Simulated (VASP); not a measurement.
Runs of VASP 6.6.1 on Hf2NF2. The cell holds a slab with vacuum, 5 atoms: a = 3.245 Å, b = 3.245 Å, c = 34.000 Å, α = 90.00°, β = 90.00°, γ = 120.00°. The cell was built by a generator and needn't be a form met in nature.

| cell | k mesh | mesh quality | gap on the mesh (eV) | largest force (eV/Å) | work function (eV) |
| --- | --- | --- | --- | --- | --- |
| P-3m1, 62.0 Å³/atom | 6 × 6 × 1 | coarse | none | (a) | (b) |
| P-3m1, 56.01 Å³/atom | 15 × 15 × 1 | not flagged | none | 0.17 | - |
| P-3m1, 56.03 Å³/atom | 15 × 15 × 1 | not flagged | none | 0.15 | - |
| P-3m1, 62.0 Å³/atom | 9 × 9 × 1 | not flagged | none | 2.76 | - |
| P-3m1, 56.01 Å³/atom | 9 × 9 × 1 | not flagged | none | 0.15 | 4.02 |

Alike in all rows: task single point; level PBE+D3(BJ); potentials or basis VASP PAW PBE potentials, release 64 (Hf_pv, N, F); no spin polarisation; cutoff (eV) 520; smearing gaussian 0.1 eV.

**Question.** Fill in the values left out.

**Answer.** (a) 2.74; (b) 2.21.

Caveats: some runs use coarse meshes; an odd number of electrons without spin polarisation forces a metal; a magnetic or distorted state may lie lower.

A k mesh can miss the band edges, and the runs leave out spin-orbit coupling on Hf.

A gap of «none» marks a metal or a gap under the smearing width.

Timing: 5 timed runs behind this (PBE+D3(BJ) single point; inputs of 5 atoms) needed 80 s to 3.2 min of wall time each (median 99 s), on one MPI rank of Intel Xeon Platinum 8488C (Sapphire Rapids) or Intel Xeon Platinum 8559C (Emerald Rapids). Launch command: `mpirun -np 1 vasp_std > vasp.out`. The hosts were shared, so the times are rough.
